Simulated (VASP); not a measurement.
# SnI2 (Immm) in VASP: single point with PBE

Aim: the single point of SnI2 with PBE.

Everything below comes from runs of VASP 6.6.1. Logs are shortened: lines on timing, memory, paths and dates and some standing lists are left out, and cuts for length are marked.

**1. The cell of the first run**

It takes space group Immm (No. 71, orthorhombic). The conventional cell has a = 5.402 Å, b = 5.669 Å, c = 7.829 Å, α = 90.00°, β = 90.00°, γ = 90.00°. Sn (site symmetry mmm) has 8 I at 3.35 to 3.43 Å within 4.4 Å. I (site symmetry mm2) has 4 Sn at 3.35 to 3.43 Å and 6 I at 3.87 to 3.96 Å within 4.4 Å.

**2. Single point, PBE (shear xy strain -4.8%)**

INCAR

```
PREC = Accurate ; ENCUT = 520
EDIFF = 1E-6 ; ISMEAR = -1
SIGMA = 0.02 ; LREAL = False
LASPH = True ; NELM = 100
ALGO = Normal ; ISIF = 2
LWAVE = False ; LCHARG = False
GGA = PE ; NBANDS = 21
```

KPOINTS

```
regular mesh
0
Gamma
  6 6 6
```

POSCAR

```
SnI2
1.0
   -0.0943370978      3.9144023984      3.9144023984
    3.9144023984     -0.0943370978      3.9144023984
    3.8200653006      3.8200653006      0.0000000000
Sn I
1 2
Direct
    0.0000000000      0.0000000000      0.0000000000
    0.2528568048      0.2528568048      0.2471431952
    0.7471431952      0.7471431952      0.7528568048
```

Potentials or basis: VASP PAW PBE potentials, release 64 (Sn_d, I).

Started as:

```
cat potpaw_PBE.64/Sn_d/POTCAR potpaw_PBE.64/I/POTCAR > POTCAR
mpirun -np 1 vasp_std > vasp.out
```

OUTCAR:

```text
PREC = Accurate
   ENCUT = 520
   EDIFF = 1E-6
   ISMEAR = -1
   LREAL = False
   LASPH = True
   NELM = 100
   ISIF = 2
   GGA = PE

 ion  position               nearest neighbor table
   1  0.000  0.000  0.000-   3 3.35   2 3.35   3 3.35   2 3.35   3 3.43   3 3.43   2 3.43   2 3.43

   2  0.253  0.253  0.247-   1 3.35   1 3.35   1 3.43   1 3.43
   3  0.747  0.747  0.753-   1 3.35   1 3.35   1 3.43   1 3.43

  LATTYP: Found a body centered orthorhombic cell.
 ALAT       =     5.4023881573
 B/A-ratio  =     1.0493903064
 C/A-ratio  =     1.4491377829

  Lattice vectors:

 A1 = (   0.0943370978,  -3.9144023984,  -3.9144023984)
 A2 = (  -0.0943370978,   3.9144023984,  -3.9144023984)
 A3 = (   3.9144023984,  -0.0943370978,   3.9144023984)

Analysis of symmetry for initial positions (statically):
=====================================================================
 Subroutine PRICEL returns:
 Original cell was already a primitive cell.

 Routine SETGRP: Setting up the symmetry group for a
 body centered orthorhombic supercell.

 Subroutine GETGRP returns: Found  8 space group operations
 (whereof  8 operations were pure point group operations)
 out of a pool of  8 trial point group operations.

The static configuration has the point symmetry D_2h.

Analysis of symmetry for dynamics (positions and initial velocities):
=====================================================================
 Subroutine PRICEL returns:
 Original cell was already a primitive cell.

 Routine SETGRP: Setting up the symmetry group for a
 body centered orthorhombic supercell.

 Subroutine GETGRP returns: Found  8 space group operations
 (whereof  8 operations were pure point group operations)
 out of a pool of  8 trial point group operations.

The dynamic configuration has the point symmetry D_2h.

 Subroutine INISYM returns: Found  8 space group operations
 (whereof  8 operations are pure point group operations),
 and found     1 'primitive' translations

----------------------------------------------------------------------------------------

                                     Primitive cell

  volume of cell :     119.8876

  direct lattice vectors                    reciprocal lattice vectors
    -0.094337098  3.914402398  3.914402398    -0.124727486  0.124727486  0.127733419
     3.914402398 -0.094337098  3.914402398     0.124727486 -0.124727486  0.127733419
     3.820065301  3.820065301  0.000000000     0.130887815  0.130887815 -0.127733419

  length of vectors
     5.536604714  5.536604714  5.402388157     0.217783649  0.217783649  0.224897902

  position of ions in fractional coordinates (direct lattice)
     0.000000000  0.000000000  0.000000000
     0.252856805  0.252856805  0.247143195
     0.747143195  0.747143195  0.752856805

  ion indices of the primitive-cell ions
   primitive index   ion index
                 1           1
                 2           2
                 3           3

----------------------------------------------------------------------------------------

 KPOINTS: regular mesh

Automatic generation of k-mesh.
 Grid dimensions read from file:
 generate k-points for:    6    6    6

 Generating k-lattice:

  Cartesian coordinates                     Fractional coordinates (reciprocal lattice)
    -0.020787914  0.020787914  0.021288903     0.166666667 -0.000000000  0.000000000
     0.020787914 -0.020787914  0.021288903    -0.000000000  0.166666667  0.000000000
     0.021814636  0.021814636 -0.021288903    -0.000000000 -0.000000000  0.166666667

  Length of vectors
     0.036297275  0.036297275  0.037482984

  Shift w.r.t. Gamma in fractional coordinates (k-lattice)
     0.000000000  0.000000000  0.000000000

 Subroutine IBZKPT returns following result:
 ===========================================

 Found     46 irreducible k-points:

 Following reciprocal coordinates:
            Coordinates               Weight
  0.000000  0.000000  0.000000      1.000000
  0.166667 -0.000000  0.000000      4.000000
  0.333333 -0.000000  0.000000      4.000000
  0.500000 -0.000000  0.000000      2.000000
  0.166667  0.166667  0.000000      2.000000
  0.333333  0.166667  0.000000      4.000000
[... 16 lines left out ...]
 -0.166667  0.333333  0.166667      4.000000
  0.500000  0.500000  0.166667      4.000000
 [... further k-points ...]
   k-points           NKPTS =     46   k-points in BZ     NKDIM =     46   number of bands    NBANDS=     21
   number of dos      NEDOS =    301   number of ions     NIONS =      3
   total plane-waves  NPLWV =  70560
   dimension x,y,z NGX =    42 NGY =   42 NGZ =   40
   dimension x,y,z NGXF=    84 NGYF=   84 NGZF=   80
   ions per type =               1   2
   NGX,Y,Z   is equivalent  to a cutoff of  12.61, 12.61, 12.31 a.u.
   NGXF,Y,Z  is equivalent  to a cutoff of  25.22, 25.22, 24.62 a.u.
 SYSTEM =  unknown system
   PREC   = accura    normal or accurate (medium, high low for compatibility)
   ISTART =      0    job   : 0-new  1-cont  2-samecut
   ICHARG =      2    charge: 1-file 2-atom 10-const
   ISPIN  =      1    spin polarized calculation?
   LNONCOLLINEAR =      F non collinear calculations
   LSORBIT =      F    spin-orbit coupling
   LASPH  =      T    aspherical Exc in radial PAW
   ENCUT  =  520.0 eV  38.22 Ry    6.18 a.u.  10.29 10.29 10.04*2*pi/ulx,y,z
   NELM   =    100;   NELMIN=  2; NELMDL= -5     # of ELM steps
   EDIFF  = 0.1E-05   stopping-criterion for ELM
   LREAL  =      F    real-space projection
   EDIFFG = 0.1E-04   stopping-criterion for IOM
   NSW    =      0    number of steps for IOM
   IBRION =     -1    ionic relax: 0-MD 1-quasi-New 2-CG
   NFREE  =      0    steps in history (QN), initial steepest desc. (CG)
   ISIF   =      2    stress and relaxation
   ISYM   =      2    0-nonsym 1-usesym 2-fastsym
   POTIM  = 0.5000    time-step for ionic-motion
   TEBEG  =    0.0;   TEEND  =   0.0 temperature during run
   PSTRESS=    0.0 pullay stress
   NELECT =      28.0000    total number of electrons
   NUPDOWN=      -1.0000    fix difference up-down
   EMIN   =  10.00;   EMAX   =-10.00  energy-range for DOS
   EFERMI =   0.00;   METHOD = LEGACY
   ISMEAR =    -1;   SIGMA  =   0.02  broadening in eV -4-tet -1-fermi 0-gaus
   EFERMI_NEDOS =   21; number of points for ismear=-14 and -15
   IALGO  =     38    algorithm
   IMIX   =      4    mixing-type and parameters
     AMIX     =   0.40;   BMIX     =  1.00
     AMIX_MAG =   1.60;   BMIX_MAG =  1.00
  volume/ion in A,a.u.               =      39.96       269.68
  Fermi-wavevector in a.u.,A,eV,Ry     =   1.008176  1.905175 13.829205  1.016418
  Thomas-Fermi vector in A             =   2.141026
   LORBIT       =      0    0 simple, 1 ext, 2 COOP (PROOUT), +10 PAW based schemes
   GGA     = PE    functional components
   LHFCALC =     F    Hartree Fock is set to
   AEXX    =    0.0000 exact exchange contribution
   IVDW    =     0    specifies the selected vdW correction
   LEPSILON=     F    determine dielectric tensor
   LRPA    =     F    only Hartree local field effects (RPA)
 non-spin polarized calculation
  energy-cutoff  :      520.00
  volume of cell :      119.89
 maximum number of plane-waves:      3244
 NGX is ok and might be reduce to    42
   NGX = 21   NGY = 21   NGZ = 21

 number of electron      27.9999999 magnetization

 Free energy of the ion-electron system (eV)
  ---------------------------------------------------
  ext. energy  EPLUGINS =         0.00000000
  ---------------------------------------------------
  free energy    TOTEN  =        -8.03168969 eV

  energy without entropy =       -8.03168969  energy(sigma->0) =       -8.03168969

 E-fermi :   3.7914     XC(G=0):  -8.2441

 val. band max:        3.2960548319   @ k =   0.5000  -0.0000   0.5000
 cond. band min:       4.7954317159   @ k =   0.1667  -0.0000   0.1667
 fundamental gap:      1.4993768840
 Fermi energy:         3.7914170440

 k-point     1 :       0.0000    0.0000    0.0000
  band No.  band energies     occupation
      1     -18.0341      2.00000
      2     -18.0315      2.00000
      3     -18.0299      2.00000
      4     -18.0220      2.00000
      5     -18.0216      2.00000
      6      -9.1134      2.00000
[... 13 lines left out ...]
     20       9.2756      0.00000
     21      13.0691      0.00000

 k-point     2 :       0.1667   -0.0000    0.0000
  band No.  band energies     occupation
      1     -18.0341      2.00000
      2     -18.0315      2.00000
      3     -18.0299      2.00000
      4     -18.0220      2.00000
      5     -18.0215      2.00000
      6      -9.0227      2.00000
[... 13 lines left out ...]
     20       9.8567      0.00000
     21      11.9213      0.00000

 k-point     3 :       0.3333   -0.0000    0.0000
  band No.  band energies     occupation
      1     -18.0341      2.00000
      2     -18.0315      2.00000
      3     -18.0298      2.00000
      4     -18.0222      2.00000
      5     -18.0213      2.00000
      6      -8.7741      2.00000
[... 13 lines left out ...]
     20      10.2496      0.00000
     21      11.8023      0.00000

 k-point     4 :       0.5000   -0.0000    0.0000
  band No.  band energies     occupation
      1     -18.0341      2.00000
      2     -18.0315      2.00000
      3     -18.0298      2.00000
      4     -18.0222      2.00000
      5     -18.0211      2.00000
      6      -8.4501      2.00000
[... 13 lines left out ...]
     20      10.3355      0.00000
     21      12.0410      0.00000

 k-point     5 :       0.1667    0.1667    0.0000
  band No.  band energies     occupation
      1     -18.0344      2.00000
      2     -18.0312      2.00000
      3     -18.0298      2.00000
      4     -18.0222      2.00000
      5     -18.0214      2.00000
      6      -8.9935      2.00000
[... 13 lines left out ...]
     20      10.1662      0.00000
     21      12.4068      0.00000
[... 382 lines left out ...]
     20      10.8481      0.00000
     21      11.8431      0.00000

 k-point    22 :      -0.3333    0.3333    0.1667
  band No.  band energies     occupation
      1     -18.0343      2.00000
      2     -18.0313      2.00000
      3     -18.0298      2.00000
      4     -18.0222      2.00000
      5     -18.0212      2.00000
      6      -8.3930      2.00000
[... 13 lines left out ...]
     20      11.0221      0.00000
     21      11.2572      0.00000

 k-point    23 :      -0.1667    0.3333    0.1667
  band No.  band energies     occupation
      1     -18.0340      2.00000
      2     -18.0317      2.00000
      3     -18.0298      2.00000
      4     -18.0220      2.00000
      5     -18.0214      2.00000
      6      -8.6282      2.00000
[... 13 lines left out ...]
     20      10.9902      0.00000
     21      11.6791      0.00000

 k-point    24 :       0.5000    0.5000    0.1667
  band No.  band energies     occupation
      1     -18.0350      2.00000
      2     -18.0306      2.00000
      3     -18.0297      2.00000
      4     -18.0225      2.00000
      5     -18.0211      2.00000
      6      -8.5556      2.00000
[... 13 lines left out ...]
     20      11.0335      0.00000
     21      11.3754      0.00000

 [... further k-points ...]

------------------------ aborting loop because EDIFF is reached ----------------------------------------

  FORCE on cell =-STRESS in cart. coord.  units (eV):
  Direction    XX          YY          ZZ          XY          YZ          ZX
  --------------------------------------------------------------------------------------
  -------------------------------------------------------------------------------------
  Total        0.2351784      0.2351784      0.2691846      0.0829427      0.0000000      0.0000000
  in kB        3.1429243      3.1429243      3.5973831      1.1084462      0.0000000      0.0000000
  external PRESSURE =       3.2944106 kB  Pullay stress =       0.0000000 kB

 VOLUME and BASIS-vectors are now :
 -----------------------------------------------------------------------------
  energy-cutoff  :      520.00
  volume of cell :      119.89
      direct lattice vectors                 reciprocal lattice vectors
    -0.094337098  3.914402398  3.914402398    -0.124727486  0.124727486  0.127733419
     3.914402398 -0.094337098  3.914402398     0.124727486 -0.124727486  0.127733419
     3.820065301  3.820065301  0.000000000     0.130887815  0.130887815 -0.127733419

 POSITION                                       TOTAL-FORCE (eV/Angst)
 -----------------------------------------------------------------------------------
      0.00000      0.00000      0.00000         0.000000      0.000000      0.000000
      1.91003      1.91003      1.97957         0.000000      0.000000      0.012666
      5.73010      5.73010      5.84924        -0.000000     -0.000000     -0.012666
 -----------------------------------------------------------------------------------
    total drift:                                0.000000      0.000000      0.000000

  FREE ENERGIE OF THE ION-ELECTRON SYSTEM (eV)
  ---------------------------------------------------
  free  energy   TOTEN  =        -8.0316896902 eV

  energy  without entropy=       -8.0316896902  energy(sigma->0) =       -8.03168969
```

It took 51 s on 1 thread of Intel Xeon 6975P-C (Granite Rapids), shared host; peak memory 0.31 GiB.

Results:

* Free energy: -8.0317 eV
* Pressure: 0.3 GPa
* Largest force: 0.013 eV/Å
* Band gap on the k mesh: 1.50 eV (least direct gap 1.73 eV)

Forces in eV/Å, atoms in the order of the input:
```
Sn   0.000  0.000  0.000
I    0.000  0.000  0.013
I    0.000  0.000 -0.013
```

Stress tensor (GPa, compression positive):
```
0.31 0.11 0.00
0.11 0.31 0.00
0.00 0.00 0.36
```

Caveat: the cell differs from its parent crystal (shear xy strain -4.8%); the structure was generated, so it needn't be the stable form of SnI2; spin-orbit coupling is left out, which moves the levels of the heavy elements.
